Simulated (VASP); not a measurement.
# Mg18HC in VASP: notebook

Runs on Mg18HC. Level: LDA. Tasks: single point.

All numbers are computed with VASP 6.6.1; they aren't measurements. Logs are shortened: lines on timing, memory, paths and dates and some standing lists are left out, and cuts for length are marked.

### Step 1. The cell of the first run

The cell holds a slab with vacuum, 20 atoms: a = 6.420 Å, b = 9.630 Å, c = 19.213 Å, α = 90.00°, β = 90.00°, γ = 60.00°.

### Step 2. Single point, LDA

INCAR

```
SYSTEM = Mg18HC
  PREC = Accurate
  ENCUT = 520
  EDIFF = 1E-6
  ISMEAR = -1
  SIGMA = 0.15
  LREAL = .FALSE.
  LASPH = .TRUE.
  NELM = 120
  ALGO = Normal
  ISIF = 2
  LWAVE = .FALSE.
  LCHARG = .FALSE.
  GGA = CA
  NBANDS = 36
  GGA_COMPAT = .FALSE.
  NELMDL = -8
```

KPOINTS

```
Automatic mesh
0
G
  2 2 1
  0 0 0
```

POSCAR

```
Mg18HC
1.0
    6.4200000000      0.0000000000      0.0000000000
    4.8150000000      8.3398250000      0.0000000000
    0.0000000000      0.0000000000     19.2130400000
Mg C H
18 1 1
Direct
    0.0000000000      0.0000000000      0.0520479841
    0.5000000000      0.0000000000      0.0520479841
    0.0000037471      0.3333283372      0.0520479841
    0.5000037471      0.3333283372      0.0520479841
   -0.0000014988      0.6666686651      0.0520479841
    0.4999985012      0.6666686651      0.0520479841
   -0.1691092601      0.2258320768      0.1890695070
    0.3304003452      0.2253644411      0.1886895567
   -0.1662864395      0.5531171218      0.1896888780
    0.3335815016      0.5546639168      0.1895275292
   -0.1641128907      0.8855461595      0.1880805953
    0.3349782175      0.8856780568      0.1880233425
    0.0004738390     -0.0031655340      0.3188823840
    0.4999695271      0.0030935901      0.3186117345
    0.0464228137      0.2926200490      0.3308273964
    0.5011080288      0.3341197207      0.3239934961
   -0.0048897307      0.6585030261      0.3286413811
    0.4693009434      0.6746184722      0.3387334852
    0.8265857120      0.5691006706      0.3502621136
    0.7617786186      0.5960916446      0.4054850248
```

Potentials or basis: VASP PAW LDA potentials, release 64 (Mg, C, H).

Started as:

```sh
$ cat potpaw_LDA.64/Mg/POTCAR potpaw_LDA.64/C/POTCAR potpaw_LDA.64/H/POTCAR > POTCAR
$ mpirun -np 1 vasp_std > vasp.out
```

OUTCAR:

```text
SYSTEM = Mg18HC
   PREC = Accurate
   ENCUT = 520
   EDIFF = 1E-6
   ISMEAR = -1
   LREAL = .FALSE.
   LASPH = .TRUE.
   NELM = 120
   ISIF = 2
   GGA = CA
   NELMDL = -8

 ion  position               nearest neighbor table
   1  0.000  0.000  0.052-  12 3.21   4 3.21   3 3.21   5 3.21   6 3.21   2 3.21   2 3.21  11 3.21
                             7 3.24
   2  0.500  0.000  0.052-   3 3.21   4 3.21   6 3.21   5 3.21   1 3.21   1 3.21  11 3.21  12 3.21
                             8 3.23
   3  0.000  0.333  0.052-   8 3.20   2 3.21   1 3.21   4 3.21   4 3.21   6 3.21   5 3.21   7 3.21
                             9 3.22
   4  0.500  0.333  0.052-   8 3.21   1 3.21   2 3.21   3 3.21   3 3.21   5 3.21   6 3.21   7 3.21
                            10 3.22
   5  1.000  0.667  0.052-  11 3.19   1 3.21   2 3.21   6 3.21   6 3.21   4 3.21   3 3.21  10 3.23
                             9 3.24
   6  0.500  0.667  0.052-  12 3.19   2 3.21   1 3.21   5 3.21   5 3.21   3 3.21   4 3.21  10 3.23
                             9 3.23
   7  0.831  0.226  0.189-  13 3.14   9 3.16  16 3.18  10 3.18   8 3.20   3 3.21   4 3.21   8 3.22
                             1 3.24  12 3.26  11 3.26  15 3.26
   8  0.330  0.225  0.189-  14 3.11  15 3.17   9 3.17  10 3.18  16 3.19   3 3.20   7 3.20   4 3.21
                             7 3.22   2 3.23  12 3.26  11 3.26
   9  0.834  0.553  0.190-   7 3.16   8 3.17  12 3.20  10 3.20  17 3.21  11 3.21  10 3.22   3 3.22
[... 4 lines left out ...]
                            12 3.22   8 3.26   7 3.26  17 3.30
  12  0.335  0.886  0.188-  13 3.13  14 3.15   6 3.19  10 3.19   9 3.20  11 3.20   1 3.21   2 3.21
                            11 3.22   7 3.26   8 3.26  18 3.39
  13  0.000  0.997  0.319-  15 3.02  18 3.08  11 3.12  12 3.13   7 3.14  14 3.18  16 3.23  14 3.24
                            17 3.28
  14  0.500  0.003  0.319-  15 2.86   8 3.11  11 3.13  12 3.15  13 3.18  16 3.19  13 3.24  17 3.26
                            18 3.29
  15  0.046  0.293  0.331-  19 2.34  14 2.86  13 3.02  16 3.14   8 3.17   7 3.26  16 3.32  17 3.37
                             9 3.48
  16  0.501  0.334  0.324-  15 3.14  10 3.17   7 3.18  17 3.19  14 3.19   8 3.19  18 3.19  13 3.23
                            15 3.32
  17  0.995  0.659  0.329-  19 1.74  18 3.13  16 3.19   9 3.21  14 3.26  10 3.27  13 3.28  11 3.30
                            18 3.31  15 3.37
  18  0.469  0.675  0.339-  19 2.00  20 2.08  13 3.08  17 3.13  16 3.19  14 3.29  17 3.31  10 3.36
                            12 3.39   9 3.51
  19  0.827  0.569  0.350-  20 1.12  17 1.74  18 2.00  15 2.34
  20  0.762  0.596  0.405-  19 1.12  18 2.08

  LATTYP: Found a simple monoclinic cell.
 ALAT       =     6.4200000000
 B/A-ratio  =     2.9926853583
 C/A-ratio  =     1.3228757108
 COS(beta)  =    -0.1889822286

  Lattice vectors:

 A1 = (   6.4200000000,   0.0000000000,   0.0000000000)
 A2 = (   0.0000000000,   0.0000000000, -19.2130400000)
 A3 = (  -1.6050000000,   8.3398250000,   0.0000000000)

Analysis of symmetry for initial positions (statically):
=====================================================================
 Subroutine PRICEL returns:
 Original cell was already a primitive cell.

 Routine SETGRP: Setting up the symmetry group for a
 simple monoclinic supercell.

 Subroutine GETGRP returns: Found  1 space group operations
 (whereof  1 operations were pure point group operations)
 out of a pool of  4 trial point group operations.

The static configuration has the point symmetry C_1 .

Analysis of symmetry for dynamics (positions and initial velocities):
=====================================================================
 Subroutine PRICEL returns:
 Original cell was already a primitive cell.

 Routine SETGRP: Setting up the symmetry group for a
 simple monoclinic supercell.

 Subroutine GETGRP returns: Found  1 space group operations
 (whereof  1 operations were pure point group operations)
 out of a pool of  4 trial point group operations.

The dynamic configuration has the point symmetry C_1 .

 Subroutine INISYM returns: Found  1 space group operations
 (whereof  1 operations are pure point group operations),
 and found     1 'primitive' translations

----------------------------------------------------------------------------------------

                                     Primitive cell

  volume of cell :    1028.6984

  direct lattice vectors                    reciprocal lattice vectors
[... 49 lines left out ...]
                19          19
                20          20

----------------------------------------------------------------------------------------

 KPOINTS: Automatic mesh

Automatic generation of k-mesh.
 Grid dimensions read from file:
 generate k-points for:    2    2    1

 Generating k-lattice:

  Cartesian coordinates                     Fractional coordinates (reciprocal lattice)
[... 28 lines left out ...]
   NGXF,Y,Z  is equivalent  to a cutoff of  24.86, 24.86, 24.92 a.u.
 SYSTEM =  Mg18HC
   PREC   = accura    normal or accurate (medium, high low for compatibility)
   ISTART =      0    job   : 0-new  1-cont  2-samecut
   ICHARG =      2    charge: 1-file 2-atom 10-const
   ISPIN  =      1    spin polarized calculation?
   LNONCOLLINEAR =      F non collinear calculations
   LSORBIT =      F    spin-orbit coupling
   LASPH  =      T    aspherical Exc in radial PAW
   ENCUT  =  520.0 eV  38.22 Ry    6.18 a.u.  11.94 17.91 35.72*2*pi/ulx,y,z
   NELM   =    120;   NELMIN=  2; NELMDL= -8     # of ELM steps
   EDIFF  = 0.1E-05   stopping-criterion for ELM
   LREAL  =      F    real-space projection
   EDIFFG = 0.1E-04   stopping-criterion for IOM
   NSW    =      0    number of steps for IOM
   IBRION =     -1    ionic relax: 0-MD 1-quasi-New 2-CG
   NFREE  =      0    steps in history (QN), initial steepest desc. (CG)
   ISIF   =      2    stress and relaxation
   ISYM   =      2    0-nonsym 1-usesym 2-fastsym
   POTIM  = 0.5000    time-step for ionic-motion
   TEBEG  =    0.0;   TEEND  =   0.0 temperature during run
   PSTRESS=    0.0 pullay stress
   NELECT =      41.0000    total number of electrons
   NUPDOWN=      -1.0000    fix difference up-down
   EMIN   =  10.00;   EMAX   =-10.00  energy-range for DOS
   EFERMI =   0.00;   METHOD = LEGACY
   ISMEAR =    -1;   SIGMA  =   0.15  broadening in eV -4-tet -1-fermi 0-gaus
   EFERMI_NEDOS =   21; number of points for ismear=-14 and -15
   IALGO  =     38    algorithm
   IMIX   =      4    mixing-type and parameters
     AMIX     =   0.40;   BMIX     =  1.00
     AMIX_MAG =   1.60;   BMIX_MAG =  1.00
  volume/ion in A,a.u.               =      51.43       347.10
  Fermi-wavevector in a.u.,A,eV,Ry     =   0.559208  1.056750  4.254728  0.312714
  Thomas-Fermi vector in A             =   1.594559
   LORBIT       =      0    0 simple, 1 ext, 2 COOP (PROOUT), +10 PAW based schemes
   GGA     = CA    functional components
   LHFCALC =     F    Hartree Fock is set to
   AEXX    =    0.0000 exact exchange contribution
   IVDW    =     0    specifies the selected vdW correction
   LEPSILON=     F    determine dielectric tensor
   LRPA    =     F    only Hartree local field effects (RPA)
 non-spin polarized calculation
  energy-cutoff  :      520.00
  volume of cell :     1028.70
 maximum number of plane-waves:     27736
 NGX is ok and might be reduce to    48
   NGX = 23   NGY = 35   NGZ = 71

 number of electron      41.0000000 magnetization

 Free energy of the ion-electron system (eV)
  ---------------------------------------------------
  ext. energy  EPLUGINS =         0.00000000
  ---------------------------------------------------
  free energy    TOTEN  =       -39.25842248 eV

  energy without entropy =      -38.50586492  energy(sigma->0) =      -38.88214370

 E-fermi :  -1.1389     XC(G=0):  -4.5020

 val. band max:       -1.1524355502   @ k =   0.5000   0.0000   0.0000
 cond. band min:      -1.1277021748   @ k =   0.5000   0.5000   0.0000
 fundamental gap:      0.0247333754
 Fermi energy:        -1.1388843598

 k-point     1 :       0.0000    0.0000    0.0000
  band No.  band energies     occupation
      1     -12.0517      2.00000
      2      -7.5093      2.00000
      3      -6.2321      2.00000
      4      -5.6596      2.00000
      5      -5.4570      2.00000
      6      -4.8876      2.00000
[... 129 lines left out ...]
     31       1.1669      0.00000
     32       1.2387      0.00000
 [bands above 32 left out]

------------------------ aborting loop because EDIFF is reached ----------------------------------------

  FORCE on cell =-STRESS in cart. coord.  units (eV):
  Direction    XX          YY          ZZ          XY          YZ          ZX
  --------------------------------------------------------------------------------------
  -------------------------------------------------------------------------------------
  Total       -1.5880671     -8.1920517     -2.8670341      3.3034125     -1.7481638     -1.6911460
  in kB       -2.4733831    -12.7589582     -4.4653488      5.1449995     -2.7227304     -2.6339263
  external PRESSURE =      -6.5658967 kB  Pullay stress =       0.0000000 kB

 VOLUME and BASIS-vectors are now :
 -----------------------------------------------------------------------------
  energy-cutoff  :      520.00
  volume of cell :     1028.70
      direct lattice vectors                 reciprocal lattice vectors
     6.420000000  0.000000000  0.000000000     0.155763240 -0.089929945  0.000000000
     4.815000000  8.339825000  0.000000000     0.000000000  0.119906593  0.000000000
     0.000000000  0.000000000 19.213040000     0.000000000  0.000000000  0.052047984

 POSITION                                       TOTAL-FORCE (eV/Angst)
 -----------------------------------------------------------------------------------
      0.00000      0.00000      1.00000         0.067679      0.006709      0.130553
      3.21000      0.00000      1.00000        -0.069546      0.032076      0.100635
      1.60500      2.77990      1.00000         0.040673     -0.010206      0.117591
      4.81500      2.77990      1.00000        -0.036409     -0.011563      0.156990
      9.63000      5.55990      1.00000        -0.021216     -0.045231      0.140309
      6.42000      5.55990      1.00000         0.013833      0.017125      0.118396
[... 12 lines left out ...]
      8.04690      4.74620      6.72960        -4.714597     -3.655008      1.432179
      7.76080      4.97130      7.79060         0.163413     -0.329578      0.304444
 -----------------------------------------------------------------------------------
    total drift:                                0.000113     -0.000024     -0.000202

  FREE ENERGIE OF THE ION-ELECTRON SYSTEM (eV)
  ---------------------------------------------------
  free  energy   TOTEN  =       -39.2584224840 eV

  energy  without entropy=      -38.5058649175  energy(sigma->0) =      -38.88214370
```

Run time: 20 min. Hardware: 1 thread of Intel Xeon 8259CL, shared host; peak memory 0.73 GiB.

What came out:

| Item | Value |
| --- | --- |
| Free energy | -39.2584 eV |
| Largest force | 6.388 eV/Å |
| Band gap on the k mesh | zero (an odd number of electrons rules out a gap without spin polarisation) |

Forces on the atoms (eV/Å):
```
Mg   0.068  0.007  0.131
Mg  -0.070  0.032  0.101
Mg   0.041 -0.010  0.118
Mg  -0.036 -0.012  0.157
Mg  -0.021 -0.045  0.140
Mg   0.014  0.017  0.118
Mg  -0.034 -0.117 -0.034
Mg   0.061 -0.009 -0.130
Mg  -0.058  0.026  0.203
Mg  -0.040  0.026 -0.007
Mg   0.047  0.044 -0.042
Mg  -0.047  0.032 -0.093
Mg  -0.116 -0.072  0.013
Mg   0.171 -0.279 -0.025
Mg  -0.328  1.485  0.073
Mg   0.133 -0.170 -0.186
Mg   5.562  2.709 -1.592
Mg  -0.794  0.320 -0.682
C   -4.715 -3.655  1.432
H    0.163 -0.330  0.304
```

Caveat: the k points lie up to 0.50 Å⁻¹ apart, too coarse for converged energies and pressures of a metal; there is no dipole correction, which matters where the two faces differ.

### Step 3. Single point, LDA

INCAR

```
ALGO = Normal
EDIFF = 1E-6
ENCUT = 520
GGA = CA
GGA_COMPAT = False
ISIF = 2
ISMEAR = -1
LASPH = True
LCHARG = False
LREAL = False
LWAVE = False
NBANDS = 36
NELM = 120
NELMDL = -8
PREC = Accurate
SIGMA = 0.15
```

KPOINTS

```
k-points
0
Gamma
  2 2 1
```

POSCAR

```
Mg18HC
1.0
    6.4200000000      0.0000000000      0.0000000000
    4.8150000000      8.3398250000      0.0000000000
    0.0000000000      0.0000000000     19.2130400000
Mg C H
18 1 1
Direct
    0.0000000000      0.0000000000      0.0520479841
    0.5000000000      0.0000000000      0.0520479841
    0.0000037471      0.3333283372      0.0520479841
    0.5000037471      0.3333283372      0.0520479841
   -0.0000014988      0.6666686651      0.0520479841
    0.4999985012      0.6666686651      0.0520479841
   -0.1690436338      0.2230862158      0.1788056445
    0.3641333955      0.2165033439      0.1753184296
   -0.1609979130      0.5459826795      0.2159002428
    0.3353612496      0.5538485520      0.1854261481
   -0.1583472411      0.8855221782      0.1731272094
    0.3207175432      0.8974648749      0.1816995124
   -0.0590052309      0.0329623224      0.3133028402
    0.5482547039     -0.0094486395      0.3106796218
    0.0625524834      0.2930037501      0.3048502475
    0.5021367118      0.3340357861      0.3244359039
   -0.0332002057      0.6853261309      0.3066667222
    0.6117030154      0.6880719919      0.3256330076
    0.6218797297      0.4764968090      0.2547436533
    0.6825692142      0.4172389708      0.3011704551
```

Potentials or basis: VASP PAW LDA potentials, release 64 (Mg, C, H).

Started as:

```sh
$ cat potpaw_LDA.64/Mg/POTCAR potpaw_LDA.64/C/POTCAR potpaw_LDA.64/H/POTCAR > POTCAR
$ mpirun -np 1 vasp_std > vasp.out
```

Wall time 17 min (1 thread of Intel Xeon 8259CL, shared host); peak memory 0.73 GiB.

The run converged. Its results:

| Item | Value |
| --- | --- |
| Free energy | -37.6638 eV |
| Largest force | 3.974 eV/Å |
| Band gap on the k mesh | zero (an odd number of electrons rules out a gap without spin polarisation) |

Forces on the atoms (eV/Å):
```
Mg   0.035  0.030 -0.228
Mg  -0.033 -0.064 -0.225
Mg   0.001  0.175  0.040
Mg   0.095  0.153 -0.254
Mg  -0.028 -0.237  0.009
Mg   0.027 -0.074  0.081
Mg   0.067  0.576  0.297
Mg  -0.275  0.000  0.245
Mg   1.234  0.051 -3.270
Mg  -0.228  0.043 -0.107
Mg  -0.146 -0.099  0.469
Mg   0.191  0.018  0.306
Mg   0.805 -0.772 -0.071
Mg  -0.619  0.737 -0.143
Mg   0.184 -0.098  0.397
Mg  -1.113  0.073 -0.300
Mg   3.826  0.209  0.501
Mg  -3.871 -0.140  0.886
C   -1.110  0.544 -1.470
H    0.958 -1.126  2.839
```

Levels at points of the mesh, in eV from the Fermi level:
| k point | band 17 | band 18 | band 19 | band 20 | band 21 | band 22 | band 23 | band 24 |
| --- | --- | --- | --- | --- | --- | --- | --- | --- |
| (0.00, 0.00, 0.00) | -0.97 | -0.84 | -0.65 | -0.22 | -0.13 | 0.34 | 0.65 | 0.90 |
| (0.50, 0.00, 0.00) | -0.94 | -0.42 | -0.27 | -0.04 | 0.14 | 0.49 | 0.53 | 0.68 |
| (0.00, 0.50, 0.00) | -0.93 | -0.75 | -0.48 | -0.33 | -0.20 | -0.12 | 0.08 | 0.67 |
| (0.50, 0.50, 0.00) | -0.55 | -0.45 | -0.29 | -0.18 | 0.16 | 0.32 | 0.59 | 1.14 |

Caveat: the k points lie up to 0.50 Å⁻¹ apart, too coarse for converged energies and pressures of a metal; there is no dipole correction, which matters where the two faces differ.

### Step 4. Single point, LDA

INCAR

```
PREC = Accurate
ENCUT = 520
EDIFF = 1E-6
ISMEAR = -1
SIGMA = 0.15
LREAL = F
LASPH = T
NELM = 120
ALGO = Normal
ISIF = 2
LWAVE = F
LCHARG = F
NBANDS = 36
GGA_COMPAT = F
NELMDL = -8
```

KPOINTS

```
regular mesh
0
Gamma
  2 2 1
```

POSCAR

```
Mg18HC
1.0
    6.4200000000      0.0000000000      0.0000000000
    4.8150000000      8.3398250000      0.0000000000
    0.0000000000      0.0000000000     19.2130400000
Mg C H
18 1 1
Direct
    0.0000000000      0.0000000000      0.0520479841
    0.5000000000      0.0000000000      0.0520479841
    0.0000037471      0.3333283372      0.0520479841
    0.5000037471      0.3333283372      0.0520479841
   -0.0000014988      0.6666686651      0.0520479841
    0.4999985012      0.6666686651      0.0520479841
   -0.2010323485      0.2614803068      0.1845309227
    0.3463891142      0.2194770274      0.1751362616
   -0.1646634001      0.5518461119      0.1560710851
    0.3445539315      0.5598678629      0.1717895762
   -0.1679099857      0.8856660661      0.1956327578
    0.3384200756      0.8984720902      0.1830319408
    0.0635790539     -0.0250005246      0.3094148557
    0.4702376455      0.0003477291      0.3048034044
    0.0064971372      0.3335801411      0.3105182730
    0.4398692568      0.3273809702      0.3388740147
    0.1415254876      0.6700740123      0.3226922965
    0.5646624545      0.6493181811      0.3240507489
    0.5810372867      0.5177446769      0.2319882746
    0.6296654743      0.3880057435      0.2521360493
```

Started as:

```sh
$ cat potpaw_LDA.64/Mg/POTCAR potpaw_LDA.64/C/POTCAR potpaw_LDA.64/H/POTCAR > POTCAR
$ mpirun -np 1 vasp_std > vasp.out
```

Run time: 6.9 min. Hardware: 1 thread of Intel Xeon 8259CL, shared host; peak memory 0.73 GiB.

The run converged. Its results:

| Quantity | Value |
| --- | --- |
| Free energy | -37.5590 eV |
| Largest force | 5.969 eV/Å |
| Band gap on the k mesh | zero (an odd number of electrons rules out a gap without spin polarisation) |

Forces in eV/Å, atoms in the order of the input:
```
Mg  -0.059  0.037  0.171
Mg   0.082 -0.145 -0.054
Mg   0.056 -0.527 -0.625
Mg  -0.028 -0.054 -0.332
Mg   0.262  0.321 -0.418
Mg  -0.201  0.425 -0.840
Mg   0.369 -1.138 -0.879
Mg  -0.088  0.052  0.255
Mg  -0.078  0.165  1.999
Mg  -4.182  1.255 -2.874
Mg   0.091 -0.083 -0.438
Mg  -0.131 -0.167 -0.504
Mg  -0.646  0.915  0.259
Mg   0.868  0.203  0.472
Mg  -0.379  0.040 -0.169
Mg   0.662 -0.282 -0.085
Mg  -1.431 -0.352 -0.123
Mg   0.830  0.348 -0.152
C    4.150 -2.433  3.533
H   -0.148  1.420  0.805
```

Levels at points of the mesh, in eV from the Fermi level:
```tsv
k point	band 16	band 17	band 18	band 19	band 20	band 21	band 22	band 23	band 24	band 25
(0.00, 0.00, 0.00)	-1.16	-0.94	-0.86	-0.50	-0.44	0.04	0.20	0.31	0.71	0.89
(0.50, 0.00, 0.00)	-1.21	-1.01	-0.51	-0.26	-0.04	0.04	0.26	0.59	0.83	0.92
(0.00, 0.50, 0.00)	-1.16	-0.97	-0.80	-0.75	-0.55	-0.29	0.04	0.14	0.38	0.75
(0.50, 0.50, 0.00)	-1.23	-1.05	-0.89	-0.40	-0.04	0.28	0.49	0.60	0.79	1.35
```

Caveat: the k points lie up to 0.50 Å⁻¹ apart, too coarse for converged energies and pressures of a metal; there is no dipole correction, which matters where the two faces differ.

### Step 5. The runs side by side

| cell | gap on the mesh (eV) | largest force (eV/Å) |
| --- | --- | --- |
| as given, atomic positions A | none | 6.39 |
| as given, atomic positions B | none | 3.97 |
| as given, atomic positions C | none | 5.97 |

Alike in all rows: task single point; level LDA; potentials or basis VASP PAW LDA potentials, release 64 (Mg, C, H); no spin polarisation; k mesh 2 × 2 × 1; cutoff (eV) 520; smearing fermi-dirac 0.15 eV.

Caveats: all runs use coarse meshes; there is no dipole correction, which matters where the two faces differ.

Absolute energies hang on the potentials; compare differences alone.

The gap in the log of VASP goes by the Fermi energy; the results here count the filled bands.